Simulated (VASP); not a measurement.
Calculation: PBE GGA, VASP's PBE PAW potentials (set 64) (plane waves; VASP).

VASP ran on this input.

File KPOINTS:
```
kpoints
0
gamma
 6 6 6
```

### POSCAR
```
K2S
1.0
  0.0000000000   3.3921809920   3.3921809920
  3.3921809920   0.0000000000   3.3921809920
  3.3921809920   3.3921809920   0.0000000000
K S
2 1
Direct
  0.2500000000   0.2500000000   0.2500000000
  0.7500000000   0.7500000000   0.7500000000
  0.0000000000   0.0000000000   0.0000000000
```

**INCAR**
```
SYSTEM = K2S
PREC = Accurate
ENCUT = 480
EDIFF = 1E-7
NELM = 100
ALGO = Normal
LREAL = .FALSE.
LASPH = .TRUE.
ISMEAR = 0
SIGMA = 0.05
GGA = PE
LWAVE = .FALSE.
LCHARG = .FALSE.
ISIF = 3
IBRION = 2
NSW = 40
EDIFFG = -0.01
PSTRESS = 100
```

POTCAR, in this order: K_sv S (PBE.64 set). Program: vasp_std.

What VASP printed:

### OSZICAR
```
       N       E                     dE             d eps       ncg     rms          rms(c)
DAV:   1     0.155171442656E+03    0.15517E+03   -0.11240E+04   512   0.126E+03
DAV:   2    -0.530119483503E+00   -0.15570E+03   -0.15316E+03   616   0.347E+02
DAV:   3    -0.100533533714E+02   -0.95232E+01   -0.95089E+01   992   0.682E+01
DAV:   4    -0.102307588541E+02   -0.17741E+00   -0.17738E+00   720   0.876E+00
DAV:   5    -0.102386212802E+02   -0.78624E-02   -0.78623E-02   880   0.117E+00    0.765E+00
DAV:   6    -0.885951913384E+01    0.13791E+01   -0.38327E+00   552   0.955E+00    0.678E+00
DAV:   7    -0.877408932837E+01    0.85430E-01   -0.13205E+00   640   0.479E+00    0.509E+00
DAV:   8    -0.880121301384E+01   -0.27124E-01   -0.31917E-01   592   0.311E+00    0.813E-01
DAV:   9    -0.878838973416E+01    0.12823E-01   -0.99086E-02   600   0.136E+00    0.248E-01
DAV:  10    -0.879204633271E+01   -0.36566E-02   -0.84005E-03   560   0.506E-01    0.847E-02
DAV:  11    -0.879250403249E+01   -0.45770E-03   -0.82945E-04   728   0.136E-01    0.514E-02
DAV:  12    -0.879261771661E+01   -0.11368E-03   -0.18344E-04   576   0.734E-02    0.318E-02
DAV:  13    -0.879262856988E+01   -0.10853E-04   -0.15274E-05   816   0.218E-02    0.145E-02
DAV:  14    -0.879263431607E+01   -0.57462E-05   -0.14908E-05   560   0.164E-02    0.218E-03
DAV:  15    -0.879263423367E+01    0.82402E-07   -0.18718E-07   584   0.268E-03
   1 F= -.39200825E+01 E0= -.39200825E+01  d E =-.392008E+01
       N       E                     dE             d eps       ncg     rms          rms(c)
DAV:   1    -0.878397137999E+01    0.86629E-02   -0.12562E-02   672   0.115E+00    0.161E-01
DAV:   2    -0.878361303633E+01    0.35834E-03   -0.11308E-03   760   0.317E-01    0.660E-02
DAV:   3    -0.878349292615E+01    0.12011E-03   -0.36892E-04   944   0.161E-01    0.568E-02
DAV:   4    -0.878350310212E+01   -0.10176E-04   -0.20312E-05   744   0.288E-02    0.228E-02
DAV:   5    -0.878350849534E+01   -0.53932E-05   -0.24683E-05   968   0.279E-02    0.647E-03
DAV:   6    -0.878350861405E+01   -0.11872E-06   -0.42281E-07   648   0.498E-03    0.482E-03
DAV:   7    -0.878351021876E+01   -0.16047E-05   -0.20552E-07   464   0.421E-03    0.212E-03
DAV:   8    -0.878350976616E+01    0.45260E-06   -0.40214E-08   400   0.229E-03    0.278E-04
DAV:   9    -0.878350978335E+01   -0.17186E-07   -0.59650E-09   376   0.570E-04
   2 F= -.39201073E+01 E0= -.39201073E+01  d E =-.247999E-04
```

File OUTCAR:
```
------------------------ aborting loop because EDIFF is reached ----------------------------------------
  FORCE on cell =-STRESS in cart. coord.  units (eV):
  Direction    XX          YY          ZZ          XY          YZ          ZX
  --------------------------------------------------------------------------------------
  Total        4.8764426      4.8764426      4.8764426      0.0000000      0.0000000      0.0000000
  in kB      100.2681261    100.2681261    100.2681261      0.0000000      0.0000000      0.0000000
  external PRESSURE =       0.2681261 kB  Pullay stress =     100.0000000 kB
  volume of cell :       77.92
      direct lattice vectors                 reciprocal lattice vectors
    -0.000000000  3.390056482  3.390056482    -0.147490168  0.147490168  0.147490168
     3.390056482  0.000000000  3.390056482     0.147490168 -0.147490168  0.147490168
     3.390056482  3.390056482  0.000000000     0.147490168  0.147490168 -0.147490168
  FREE ENERGIE OF THE ION-ELECTRON SYSTEM (eV)
  ---------------------------------------------------
  free  energy   TOTEN  =        -8.7835097833 eV

  energy  without entropy=       -8.7835097833  energy(sigma->0) =       -8.78350978
  enthalpy is  TOTEN    =        -3.9201072642 eV   P V=        4.8634025191

 reached required accuracy - stopping structural energy minimisation
```
(Selected blocks of OUTCAR.)

**CONTCAR**
```
K2S
   1.00000000000000
    -0.0000000000000000    3.3900564817483598    3.3900564817483598
     3.3900564817483598    0.0000000000000000    3.3900564817483598
     3.3900564817483598    3.3900564817483598    0.0000000000000000
  K               S
     2     1
Direct
     0.2500000000000000    0.2500000000000000    0.2500000000000000
     0.7500000000000000    0.7500000000000000    0.7500000000000000
     0.0000000000000000    0.0000000000000000    0.0000000000000000
```

OUTCAR:
```
 val. band max:        0.7756819857   @ k =   0.5000   0.5000   0.0000

 cond. band min:       3.8478603528   @ k =   0.0000   0.0000   0.0000


 Fermi energy:         1.0687958179

 k-point     1 :       0.0000    0.0000    0.0000
  band No.  band energies     occupation
      1     -28.1120      2.00000
      2     -27.8851      2.00000
      3     -11.8032      2.00000
      4     -11.8032      2.00000
      5     -11.8032      2.00000
      6     -11.3282      2.00000
      7     -11.3282      2.00000
      8     -11.3282      2.00000
      9      -9.1536      2.00000
     10       0.2192      2.00000
     11       0.2192      2.00000
     12       0.2192      2.00000
     13       3.8479      0.00000
     14       6.1124      0.00000
     15       6.1124      0.00000
     16       9.1658      0.00000

 k-point     2 :       0.1667    0.0000    0.0000
  band No.  band energies     occupation
      1     -28.0958      2.00000
      2     -27.8994      2.00000
      3     -11.8041      2.00000
      4     -11.7781      2.00000
      5     -11.7781      2.00000
      6     -11.4681      2.00000
      7     -11.3666      2.00000
      8     -11.3666      2.00000
      9      -8.9845      2.00000
     10       0.0845      2.00000
     11       0.2958      2.00000
     12       0.2958      2.00000
     13       4.4912      0.00000
     14       6.2348      0.00000
     15       6.2348      0.00000
     16       8.3967      0.00000

 k-point     3 :       0.3333    0.0000    0.0000
  band No.  band energies     occupation
      1     -28.0523      2.00000
      2     -27.9390      2.00000
      3     -11.8729      2.00000
      4     -11.7050      2.00000
      5     -11.7050      2.00000
      6     -11.6271      2.00000
      7     -11.4662      2.00000
      8     -11.4662      2.00000
      9      -8.7073      2.00000
     10      -0.0087      2.00000
     11       0.4553      2.00000
     12       0.4553      2.00000
     13       5.5068      0.00000
...
```

The compound is K2S in the antifluorite structure. This run relaxes it under an external pressure of 10 GPa. Symmetry was kept, so distortions that lower it aren't found.
